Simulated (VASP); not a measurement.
Consider the following.

```cif
data_Na8S4
_chemical_formula_sum 'Na8 S4'
_space_group_name_H-M_alt 'Fm-3m'
_space_group_IT_number 225
_space_group_name_Hall '-F 4 2 3'
_cell_length_a 6.54000
_cell_length_b 6.54000
_cell_length_c 6.54000
_cell_angle_alpha 90.000
_cell_angle_beta 90.000
_cell_angle_gamma 90.000
loop_
_atom_site_label
_atom_site_type_symbol
_atom_site_symmetry_multiplicity
_atom_site_Wyckoff_symbol
_atom_site_fract_x
_atom_site_fract_y
_atom_site_fract_z
_atom_site_occupancy
Na1 Na 8 c 0.25000 0.25000 0.25000 1
S1 S 4 a 0.00000 0.00000 0.00000 1
```
(The calculation used a cell of 3 atoms; values per cell refer to that cell.)

Method: Bethe-Salpeter equation (Tamm-Dancoff) on G0W0 levels and PBE orbitals, VASP's PBE PAW potentials (set 64) (plane waves; VASP). Settings: PREC = Normal, 500 eV cut-off, 4×4×4 Γ-centred mesh, Gaussian smearing of 0.010 eV, potentials Na_sv_GW S_GW.

The mesh is coarse, so the spectrum and binding energies are not converged.

The BSE takes 6 valence and 6 conduction bands in the Tamm-Dancoff approximation; the smallest direct G0W0 gap on the mesh is 4.24 eV.

Problem. Where does the first bright exciton lie on this mesh?

Solution. At 3.44 eV. Its distance from the direct gap isn't converged on a mesh this coarse and overstates the binding.

```
ħω (eV)    ε₂
-------  ----
0.00     0.00
0.30     0.01
0.50     0.01
0.80     0.02
1.00     0.02
1.30     0.03
1.50     0.04
1.80     0.05
2.10     0.07
2.30     0.10
2.60     0.15
2.80     0.24
3.10     0.66
3.30     2.54
3.60     2.20
3.80     0.78
4.10     0.73
4.40     2.23
4.60     11.7
4.90     3.07
5.10     2.67
5.40     1.27
5.60     1.15
5.90     7.16
6.20     3.14
6.40     1.47
6.70     1.16
6.90     1.20
7.20     4.42
7.40     2.66
7.70     5.56
7.90     3.42
8.20     2.97
8.50     4.69
8.70     1.78
9.00     6.71
9.20     3.82
9.50     1.20
9.70     1.47
10.00    1.58
```

The compound is Na2S in the antifluorite structure. The cell was not relaxed at this level.
